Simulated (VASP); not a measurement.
Input:

```
CELL_PARAMETERS angstrom
      0.00000     2.52522     2.52522
      2.52522     0.00000     2.52522
      2.52522     2.52522     0.00000
ATOMIC_POSITIONS crystal
  Zr 0.00000 0.00000 0.00000
  O  0.25000 0.25000 0.25000
  O  0.75000 0.75000 0.75000
```

All values below come from PBE GGA, VASP's PBE PAW potentials (set 64) (plane waves; VASP 6.6.1). Numerical set-up: 620 eV cut-off, 8×8×8 Γ-centred mesh, Gaussian smearing of 0.050 eV, potentials Zr_sv O.

The starting cell is already compressed: its pressure is 9.9 GPa. Energy and stress use the plane-wave basis of the starting cell.

**Question.** The ions, cell shape and volume at an external pressure of 20.0 GPa are relaxed. What does this cell relax into?

**Answer.** 
```
CELL_PARAMETERS angstrom
      0.00000     2.49756     2.49756
      2.49756     0.00000     2.49756
      2.49756     2.49756     0.00000
ATOMIC_POSITIONS crystal
  Zr 0.00000 0.00000 0.00000
  O  0.25000 0.25000 0.25000
  O  0.75000 0.75000 0.75000
```
Space group Fm-3m (225), at a tolerance of 0.03 Å.

**Question.** How do energy and volume change from the first to the last step?

**Answer.** The energy (σ→0) changes by +32.1 meV/atom and the volume by -3.2 %, in 3 ionic steps.

The compound is ZrO2 in the fluorite structure, the high-temperature cubic form, which is unstable at 0 K; at ambient pressure the monoclinic form is the stable one. This run relaxes it under an external pressure of 20 GPa. Symmetry was kept, so distortions that lower it aren't found.
